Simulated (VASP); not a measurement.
Calculation: LDA (Ceperley-Alder, Perdew-Zunger), VASP's LDA PAW potentials (set 64) (plane waves; VASP).

VASP input:

POSCAR:
```
NbC
1
    0.0000000000     2.1745888688     2.1745888688
    2.1745888688     0.0000000000     2.1745888688
    2.1745888688     2.1745888688     0.0000000000
Nb C
1 1
Direct
  0.0000000000   0.0000000000   0.0000000000
  0.5000000000   0.5000000000   0.5000000000
```

### INCAR
```
SYSTEM  =  NbC
PREC  =  Accurate; ENCUT  =  620; LREAL  =  .False.
LASPH  =  .True.
EDIFF  =  1E-6; NELM  =  100; ALGO  =  Normal
LMAXMIX  =  4
ISMEAR  =  1; SIGMA  =  0.1
IBRION  =  2; NSW  =  40; ISIF  =  3
EDIFFG  =  -0.02; PSTRESS  =  300
LWAVE  =  .False.; LCHARG  =  .False.
```

File KPOINTS:
```
kpoints
0
gamma
  14 14 14
```

POTCAR, in this order: Nb_sv C (LDA.64 set). Program: vasp_std.

The run wrote:

File OSZICAR:
```
       N       E                     dE             d eps       ncg     rms          rms(c)
DAV:   1     0.186836904559E+03    0.18684E+03   -0.10251E+04  2496   0.166E+03
DAV:   2    -0.135683820900E+02   -0.20041E+03   -0.19157E+03  2884   0.579E+02
DAV:   3    -0.256422015653E+02   -0.12074E+02   -0.11594E+02  3808   0.118E+02
DAV:   4    -0.262833767636E+02   -0.64118E+00   -0.63818E+00  3648   0.252E+01
DAV:   5    -0.263179844726E+02   -0.34608E-01   -0.34593E-01  4028   0.534E+00    0.143E+01
DAV:   6    -0.226884154660E+02    0.36296E+01   -0.18050E+01  4088   0.407E+01    0.419E+00
DAV:   7    -0.225885904158E+02    0.99825E-01   -0.60774E-01  3792   0.930E+00    0.278E+00
DAV:   8    -0.225808881464E+02    0.77023E-02   -0.10341E-01  2992   0.320E+00    0.691E-01
DAV:   9    -0.225783227542E+02    0.25654E-02   -0.24729E-02  3680   0.114E+00    0.320E-01
DAV:  10    -0.225785355151E+02   -0.21276E-03   -0.14128E-03  3712   0.469E-01    0.158E-01
DAV:  11    -0.225783684211E+02    0.16709E-03   -0.76913E-04  3172   0.219E-01    0.311E-02
DAV:  12    -0.225783716047E+02   -0.31836E-05   -0.37886E-05  3860   0.706E-02    0.212E-02
DAV:  13    -0.225783709171E+02    0.68763E-06   -0.13124E-05  3972   0.557E-02    0.117E-02
DAV:  14    -0.225783707468E+02    0.17025E-06   -0.54812E-07  1676   0.132E-02
   1 F= -.18727383E+02 E0= -.18727074E+02  d E =-.187274E+02
       N       E                     dE             d eps       ncg     rms          rms(c)
DAV:   1    -0.231976998023E+02   -0.61933E+00   -0.41035E+01  2560   0.116E+02    0.109E+01
DAV:   2    -0.222204109373E+02    0.97729E+00   -0.28854E+00  3176   0.293E+01    0.329E+00
DAV:   3    -0.220351905871E+02    0.18522E+00   -0.10498E+00  4152   0.120E+01    0.169E+00
DAV:   4    -0.220574941083E+02   -0.22304E-01   -0.53704E-02  3356   0.234E+00    0.815E-01
DAV:   5    -0.220666354361E+02   -0.91413E-02   -0.31258E-02  4468   0.170E+00    0.770E-01
DAV:   6    -0.220773903098E+02   -0.10755E-01   -0.23703E-02  4728   0.156E+00    0.199E-01
DAV:   7    -0.220768794926E+02    0.51082E-03   -0.30802E-03  4052   0.633E-01    0.772E-02
DAV:   8    -0.220768229706E+02    0.56522E-04   -0.18907E-04  3860   0.185E-01    0.218E-02
DAV:   9    -0.220768197617E+02    0.32088E-05   -0.21977E-05  4488   0.402E-02    0.902E-03
DAV:  10    -0.220768183460E+02    0.14157E-05   -0.54001E-06  3528   0.278E-02    0.113E-03
DAV:  11    -0.220768183562E+02   -0.10139E-07   -0.12474E-07  1488   0.419E-03
   2 F= -.18582875E+02 E0= -.18582609E+02  d E =0.144508E+00
       N       E                     dE             d eps       ncg     rms          rms(c)
DAV:   1    -0.230858708577E+02   -0.10091E+01   -0.22930E+01  2592   0.876E+01    0.702E+00
DAV:   2    -0.226135604950E+02    0.47231E+00   -0.21639E+00  3332   0.243E+01    0.262E+00
DAV:   3    -0.224876862749E+02    0.12587E+00   -0.38486E-01  4228   0.746E+00    0.662E-01
DAV:   4    -0.224946555258E+02   -0.69693E-02   -0.63434E-02  4352   0.214E+00    0.630E-01
DAV:   5    -0.225025044019E+02   -0.78489E-02   -0.64207E-03  4388   0.711E-01    0.310E-01
DAV:   6    -0.225063710859E+02   -0.38667E-02   -0.11854E-02  4668   0.992E-01    0.450E-02
DAV:   7    -0.225063485265E+02    0.22559E-04   -0.32282E-04  3028   0.168E-01    0.236E-02
DAV:   8    -0.225063427856E+02    0.57409E-05   -0.83429E-05  4608   0.876E-02    0.285E-02
DAV:   9    -0.225063468277E+02   -0.40422E-05   -0.85877E-06  2812   0.425E-02    0.321E-03
DAV:  10    -0.225063468080E+02    0.19767E-07   -0.36459E-07  1604   0.796E-03
   3 F= -.18743205E+02 E0= -.18742900E+02  d E =-.158218E-01
       N       E                     dE             d eps       ncg     rms          rms(c)
DAV:   1    -0.225038162029E+02    0.25306E-02   -0.20250E-03  2616   0.814E-01    0.683E-02
DAV:   2    -0.225037716426E+02    0.44560E-04   -0.17107E-04  3252   0.220E-01    0.228E-02
DAV:   3    -0.225037616363E+02    0.10006E-04   -0.38703E-05  4600   0.751E-02    0.845E-03
DAV:   4    -0.225037624184E+02   -0.78210E-06   -0.25792E-06  2856   0.142E-02
   4 F= -.18743219E+02 E0= -.18742914E+02  d E =-.158357E-01
```

### OUTCAR
```
------------------------ aborting loop because EDIFF is reached ----------------------------------------
  FORCE on cell =-STRESS in cart. coord.  units (eV):
  Direction    XX          YY          ZZ          XY          YZ          ZX
  --------------------------------------------------------------------------------------
  Total        3.7479551      3.7479551      3.7479551      0.0000000      0.0000000      0.0000000
  in kB      298.9957256    298.9957256    298.9957256      0.0000000      0.0000000      0.0000000
  external PRESSURE =      -1.0042744 kB  Pullay stress =     300.0000000 kB
  volume of cell :       20.08
      direct lattice vectors                 reciprocal lattice vectors
     0.000000000  2.157429746  2.157429746    -0.231757257  0.231757257  0.231757257
     2.157429746  0.000000000  2.157429746     0.231757257 -0.231757257  0.231757257
     2.157429746  2.157429746 -0.000000000     0.231757257  0.231757257 -0.231757257
  FREE ENERGIE OF THE ION-ELECTRON SYSTEM (eV)
  ---------------------------------------------------
  free  energy   TOTEN  =       -22.5037624184 eV

  energy  without entropy=      -22.5028486235  energy(sigma->0) =      -22.50345782
  enthalpy is  TOTEN    =       -18.7432185858 eV   P V=        3.7605438326

 reached required accuracy - stopping structural energy minimisation
```
(Selected blocks of OUTCAR.)

CONTCAR:
```
NbC
   1.00000000000000
     0.0000000000000000    2.1574297461210894    2.1574297461210894
     2.1574297461210894    0.0000000000000000    2.1574297461210894
     2.1574297461210894    2.1574297461210894   -0.0000000000000000
  Nb              C
     1     1
Direct
     0.0000000000000000    1.0000000000000000    0.0000000000000000
     0.5000000000000000    0.5000000000000000    0.5000000000000000
```

Energy and stress use the plane-wave basis of the starting cell.

The compound is NbC in the rock salt structure. This run relaxes it under an external pressure of 30 GPa. Symmetry was kept, so distortions that lower it aren't found. The electron count is odd and the run is not spin-polarised, which forces a metal.
